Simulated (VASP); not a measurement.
Consider the following.

```xyz
2
Lattice="2.8025 0.0000 0.0000 0.0000 2.8025 0.0000 0.0000 0.0000 2.8025" Properties=species:S:1:pos:R:3 pbc="T T T"
Al     0.0000     0.0000     0.0000
Fe     1.4013     1.4013     1.4013
```

Method: PBE GGA, VASP's PBE PAW potentials (set 64) (plane waves; VASP). Settings: 300 eV cut-off, 12×12×12 Γ-centred mesh, Fermi-Dirac smearing of 0.10 eV, potentials Al Fe.

At this cut-off the stress carries a Pulay error, which pulls relaxed volumes low. Energy and stress use the plane-wave basis of the starting cell. The run has a spin-polarised start.

**Question.** The ions, cell shape and volume are relaxed. Give the cell that the relaxation ends in.

**Answer.** 
```xyz
2
Lattice="2.8734 0.0000 0.0000 0.0000 2.8734 0.0000 0.0000 0.0000 2.8734" Properties=species:S:1:pos:R:3 pbc="T T T"
Al     0.0000     0.0000     0.0000
Fe     1.4367     1.4367     1.4367
```
Space group Pm-3m (221), at a tolerance of 0.03 Å. The cell ends with 0.69 μB, on the sites -0.02 0.72 μB.

**Question.** How do energy and volume change from the first to the last step?

**Answer.** The energy (σ→0) changes by -38.9 meV/atom and the volume by +7.8 %, in 4 ionic steps.

```
step  E(σ→0) (eV)  max force (eV/Å)  pressure (GPa)  volume (Å³)
----  -----------  ----------------  --------------  -----------
1        -12.5671             0.000           15.90        22.01
2        -12.5617             0.000          -12.46        25.68
3        -12.6449             0.000           -0.14        23.76
4        -12.6449             0.000            0.11        23.72
```

The structure comes from a computed database's AlFe entry, with its cell scaled before the run, so the starting volume isn't the database's; how it stands against other phases isn't given here. This run relaxes it. Symmetry was kept, so distortions that lower it aren't found. The run is one of a series of settings (EDIFFG = -0.01, IBRION = 2, ISIF = 3, NSW = 50 against the base run), some of them coarse on purpose.
